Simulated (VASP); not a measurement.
OSZICAR of a VASP run on MgS (rock salt):

**OSZICAR**
```
       N       E                     dE             d eps       ncg     rms          rms(c)
DAV:   1     0.175296589692E+02    0.17530E+02   -0.35120E+03   488   0.672E+02
DAV:   2    -0.818350477148E+01   -0.25713E+02   -0.24516E+02   640   0.970E+01
DAV:   3    -0.890314361321E+01   -0.71964E+00   -0.71964E+00   608   0.217E+01
DAV:   4    -0.890537990339E+01   -0.22363E-02   -0.22363E-02   720   0.131E+00
DAV:   5    -0.890538300371E+01   -0.31003E-05   -0.31003E-05   464   0.435E-02    0.441E+00
DAV:   6    -0.854170181794E+01    0.36368E+00   -0.93700E-01   496   0.480E+00    0.348E+00
DAV:   7    -0.850113853707E+01    0.40563E-01   -0.23698E-01   608   0.260E+00    0.231E+00
DAV:   8    -0.850125097534E+01   -0.11244E-03   -0.13187E-02   456   0.968E-01
   1 F= -.85012510E+01 E0= -.85012510E+01  d E =-.601903E-16
```

Q: Which electronic solver shows in the log?

A: It is blocked Davidson (ALGO = Normal, or the opening steps of other solvers). The INCAR had ALGO = Normal.

Q: Can the final energy be trusted as converged?

A: Only loosely. The run met its own stopping threshold, but EDIFF = 1E-2 (in eV) is very coarse, and the last charge residual printed, rms(c), was still 0.231E+00. A tighter EDIFF, such as the base run's 1E-6, is needed before the energy is trusted in fine comparisons. The step limit, NELM = 100, was not reached (PBE GGA, plane waves, VASP's PBE PAW potentials (set 64)).

The compound is MgS in the rock salt structure. The cell was not relaxed at this level. The run is one of a series of settings (EDIFF = 1E-2 against the base run), some of them coarse on purpose.
